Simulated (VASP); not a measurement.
# Cu5C2 in VASP: a series of runs, part 2 of 2

VASP 6.6.1. The steps go on from the part before.

**3. Single point, PBE+TS**

File INCAR:

```
SYSTEM = Cu5C2
PREC = Accurate
ENCUT = 520
EDIFF = 1E-7
ISMEAR = -1
SIGMA = 0.05
LREAL = .FALSE.
LASPH = .TRUE.
NELM = 60
ALGO = Normal
ISIF = 2
LWAVE = .FALSE.
LCHARG = .FALSE.
GGA = PE
IVDW = 2
NBANDS = 40
```

File KPOINTS:

```
regular mesh
0
G
  12 12 1
  0 0 0
```

File POSCAR:

```
Cu5C2
1.0
    2.5560000000      0.0000000000      0.0000000000
   -1.2780000000      2.2135609321      0.0000000000
    0.0000000000      0.0000000000     24.4480000000
Cu C
5 2
Direct
    0.0000000000      0.0000000000      0.2658704188
    0.3333333333      0.6666666667      0.3512352749
    0.6666666667      0.3333333333      0.4366001309
    0.0000000000      0.0000000000      0.5219649869
    0.3333333333      0.6666666667      0.6073298429
    0.3333333333      0.6666666667      0.7341295812
    0.6666666667      0.3333333333      0.7341295812
```

Potentials or basis: VASP PAW PBE potentials, release 64 (Cu, C).

Run with:

```
cat potpaw_PBE.64/Cu/POTCAR potpaw_PBE.64/C/POTCAR > POTCAR
mpirun -np 1 vasp_std > vasp.out
```

OUTCAR:

```text
SYSTEM = Cu5C2
   PREC = Accurate
   ENCUT = 520
   EDIFF = 1E-7
   ISMEAR = -1
   LREAL = .FALSE.
   LASPH = .TRUE.
   NELM = 60
   ISIF = 2
   GGA = PE
   IVDW = 2
  IVDW =   2

 ion  position               nearest neighbor table
   1  0.000  0.000  0.266-   2 2.56   2 2.56   2 2.56
   2  0.333  0.667  0.351-   3 2.56   3 2.56   3 2.56   1 2.56   1 2.56   1 2.56
   3  0.667  0.333  0.437-   2 2.56   4 2.56   2 2.56   4 2.56   4 2.56   2 2.56
   4  0.000  0.000  0.522-   5 2.56   3 2.56   5 2.56   3 2.56   5 2.56   3 2.56
   5  0.333  0.667  0.607-   4 2.56   4 2.56   4 2.56
   6  0.333  0.667  0.734-   7 1.48   7 1.48   7 1.48
   7  0.667  0.333  0.734-   6 1.48   6 1.48   6 1.48

  LATTYP: Found a hexagonal cell.
 ALAT       =     2.5560000000
 C/A-ratio  =     9.5649452269

  Lattice vectors:

 A1 = (   2.5560000000,   0.0000000000,   0.0000000000)
 A2 = (  -1.2780000000,   2.2135609321,   0.0000000000)
 A3 = (   0.0000000000,   0.0000000000,  24.4480000000)

Analysis of symmetry for initial positions (statically):
=====================================================================
 Subroutine PRICEL returns:
 Original cell was already a primitive cell.

 Routine SETGRP: Setting up the symmetry group for a
 hexagonal supercell.

 Subroutine GETGRP returns: Found  6 space group operations
 (whereof  6 operations were pure point group operations)
 out of a pool of 24 trial point group operations.

The static configuration has the point symmetry C_3v.

Analysis of symmetry for dynamics (positions and initial velocities):
=====================================================================
 Subroutine PRICEL returns:
 Original cell was already a primitive cell.

 Routine SETGRP: Setting up the symmetry group for a
 hexagonal supercell.

 Subroutine GETGRP returns: Found  6 space group operations
 (whereof  6 operations were pure point group operations)
 out of a pool of 24 trial point group operations.

The dynamic configuration has the point symmetry C_3v.

 Subroutine INISYM returns: Found  6 space group operations
 (whereof  6 operations are pure point group operations),
 and found     1 'primitive' translations

----------------------------------------------------------------------------------------

                                     Primitive cell

  volume of cell :     138.3234

  direct lattice vectors                    reciprocal lattice vectors
     2.556000000  0.000000000  0.000000000     0.391236307  0.225880387  0.000000000
    -1.278000000  2.213560932  0.000000000     0.000000000  0.451760774  0.000000000
     0.000000000  0.000000000 24.448000000     0.000000000  0.000000000  0.040903141

  length of vectors
     2.556000000  2.556000000 24.448000000     0.451760774  0.451760774  0.040903141

  position of ions in fractional coordinates (direct lattice)
     0.000000000  0.000000000  0.265870419
     0.333333333  0.666666667  0.351235275
     0.666666667  0.333333333  0.436600131
     0.000000000  0.000000000  0.521964987
     0.333333333  0.666666667  0.607329843
     0.333333333  0.666666667  0.734129581
[... 59 lines left out ...]
   k-points           NKPTS =     19   k-points in BZ     NKDIM =     19   number of bands    NBANDS=     40
   number of dos      NEDOS =    301   number of ions     NIONS =      7
   total plane-waves  NPLWV =  76800
   dimension x,y,z NGX =    20 NGY =   20 NGZ =  192
   dimension x,y,z NGXF=    40 NGYF=   40 NGZF=  384
   ions per type =               5   2
   NGX,Y,Z   is equivalent  to a cutoff of  13.01, 13.01, 13.06 a.u.
   NGXF,Y,Z  is equivalent  to a cutoff of  26.02, 26.02, 26.11 a.u.
 SYSTEM =  Cu5C2
   PREC   = accura    normal or accurate (medium, high low for compatibility)
   ISTART =      0    job   : 0-new  1-cont  2-samecut
   ICHARG =      2    charge: 1-file 2-atom 10-const
   ISPIN  =      1    spin polarized calculation?
   LNONCOLLINEAR =      F non collinear calculations
   LSORBIT =      F    spin-orbit coupling
   LASPH  =      T    aspherical Exc in radial PAW
   ENCUT  =  520.0 eV  38.22 Ry    6.18 a.u.   4.75  4.75 45.46*2*pi/ulx,y,z
   NELM   =     60;   NELMIN=  2; NELMDL= -5     # of ELM steps
   EDIFF  = 0.1E-06   stopping-criterion for ELM
   LREAL  =      F    real-space projection
   EDIFFG = 0.1E-05   stopping-criterion for IOM
   NSW    =      0    number of steps for IOM
   IBRION =     -1    ionic relax: 0-MD 1-quasi-New 2-CG
   NFREE  =      0    steps in history (QN), initial steepest desc. (CG)
   ISIF   =      2    stress and relaxation
   ISYM   =      2    0-nonsym 1-usesym 2-fastsym
   POTIM  = 0.5000    time-step for ionic-motion
   TEBEG  =    0.0;   TEEND  =   0.0 temperature during run
   PSTRESS=    0.0 pullay stress
   NELECT =      63.0000    total number of electrons
   NUPDOWN=      -1.0000    fix difference up-down
   EMIN   =  10.00;   EMAX   =-10.00  energy-range for DOS
   EFERMI =   0.00;   METHOD = LEGACY
   ISMEAR =    -1;   SIGMA  =   0.05  broadening in eV -4-tet -1-fermi 0-gaus
   EFERMI_NEDOS =   21; number of points for ismear=-14 and -15
   IALGO  =     38    algorithm
   IMIX   =      4    mixing-type and parameters
     AMIX     =   0.40;   BMIX     =  1.00
     AMIX_MAG =   1.60;   BMIX_MAG =  1.00
  volume/ion in A,a.u.               =      19.76       133.35
  Fermi-wavevector in a.u.,A,eV,Ry     =   1.259572  2.380247 21.585950  1.586523
  Thomas-Fermi vector in A             =   2.393125
   LORBIT       =      0    0 simple, 1 ext, 2 COOP (PROOUT), +10 PAW based schemes
   GGA     = PE    functional components
   LHFCALC =     F    Hartree Fock is set to
   AEXX    =    0.0000 exact exchange contribution
   IVDW    =     2    specifies the selected vdW correction
   LEPSILON=     F    determine dielectric tensor
   LRPA    =     F    only Hartree local field effects (RPA)
 non-spin polarized calculation
  energy-cutoff  :      520.00
  volume of cell :      138.32
 maximum number of plane-waves:      3748
 NGX is ok and might be reduce to    20
   NGX =  9   NGY =  9   NGZ = 91

 number of electron      63.0000004 magnetization

 Free energy of the ion-electron system (eV)
  ---------------------------------------------------
  ext. energy  EPLUGINS =         0.00000000
  ---------------------------------------------------
  free energy    TOTEN  =       -35.97117109 eV

  energy without entropy =      -35.95650584  energy(sigma->0) =      -35.96383847

 E-fermi :   1.9028     XC(G=0):  -7.4629

 val. band max:        1.8681150390   @ k =   0.1667   0.1667   0.0000
 cond. band min:       1.9460511612   @ k =   0.2500   0.0833   0.0000
 fundamental gap:      0.0779361222
 Fermi energy:         1.9028249308

 k-point     1 :       0.0000    0.0000    0.0000
  band No.  band energies     occupation
      1     -17.1306      2.00000
      2      -7.1080      2.00000
      3      -6.3165      2.00000
      4      -5.6252      2.00000
      5      -4.8143      2.00000
      6      -3.6433      2.00000
[... 806 lines left out ...]
     39       7.8806      0.00000
     40       8.5206      0.00000

------------------------ aborting loop because EDIFF is reached ----------------------------------------

  Hirshfeld charges:
            ion         q(e)
   ------------------------------
      1     Cu      -0.00608738
      2     Cu       0.00644398
      3     Cu      -0.00373860
      4     Cu       0.00599633
      5     Cu       0.01216706
      6     C       -0.00872217
      7     C       -0.00605922

  Tkatchenko/Scheffler method for vdW energy calculation

  Number of pair interactions contributing to vdW energy:  104577

  Edisp (eV):   -2.50286

  FORCE on cell =-STRESS in cart. coord.  units (eV):
  Direction    XX          YY          ZZ          XY          YZ          ZX
  --------------------------------------------------------------------------------------
  -------------------------------------------------------------------------------------
  Total      -8.04292    -8.04292    -2.31515     0.00000     0.00000     0.00000
  in kB     -93.15983   -93.15983   -26.81604     0.00000     0.00000     0.00000
  external pressure =      -71.05 kB  Pullay stress =        0.00 kB

 VOLUME and BASIS-vectors are now :
 -----------------------------------------------------------------------------
  energy-cutoff  :      520.00
  volume of cell :      138.32
      direct lattice vectors                 reciprocal lattice vectors
     2.556000000  0.000000000  0.000000000     0.391236307  0.225880387  0.000000000
    -1.278000000  2.213560932  0.000000000     0.000000000  0.451760774  0.000000000
     0.000000000  0.000000000 24.448000000     0.000000000  0.000000000  0.040903141

 POSITION                                       TOTAL-FORCE (eV/Angst)
 -----------------------------------------------------------------------------------
      0.00000      0.00000      6.50000         0.000000     -0.000000      0.166362
     -0.00000      1.47571      8.58700         0.000000      0.000000      0.165660
      1.27800      0.73785     10.67400        -0.000000     -0.000000      0.014094
      0.00000      0.00000     12.76100         0.000000     -0.000000     -0.110290
     -0.00000      1.47571     14.84800        -0.000000      0.000000     -0.245022
     -0.00000      1.47571     17.94800        -0.000000     -0.000000     -0.052558
      1.27800      0.73785     17.94800         0.000000     -0.000000      0.061755
 -----------------------------------------------------------------------------------
    total drift:                                0.000002     -0.000001      0.001045

  FREE ENERGIE OF THE ION-ELECTRON SYSTEM (eV)
  ---------------------------------------------------
  free  energy   TOTEN  =       -38.4740273480 eV

  energy  without entropy=      -38.4593620986  energy(sigma->0) =      -38.46669472
```

Run time: 2 min. Hardware: 1 thread of Intel Xeon 6975P-C (Granite Rapids), shared host; peak memory 0.29 GiB.

Results:

```
Free energy                : -38.4740 eV
Largest force              : 0.245 eV/Å
Band gap on the k mesh     : none (metal or under the smearing width)
Hirshfeld charges          : Cu -0.01, +0.01, -0.00; C -0.01 e
Dispersion energy per atom : -0.358 eV
```

Forces in eV/Å, atoms in the order of the input:
```
Cu   0.000  0.000  0.166
Cu   0.000  0.000  0.166
Cu   0.000  0.000  0.014
Cu   0.000  0.000 -0.110
Cu   0.000  0.000 -0.245
C    0.000  0.000 -0.053
C    0.000  0.000  0.062
```

Levels at points of the mesh, in eV from the Fermi level:
```
           k point  band 28  band 29  band 30  band 31  band 32  band 33  band 34  band 35  band 36  band 37
(0.00, 0.00, 0.00)    -1.92    -1.92    -1.71    -1.71    -1.60    -1.60    -0.86    -0.09     3.78     4.31
(0.50, 0.00, 0.00)    -1.40    -1.36    -0.39     0.43     0.94     1.24     1.52     1.71     4.16     4.96
```

Caveat: atom-pairwise D2, TS and ULG terms overbind metals.
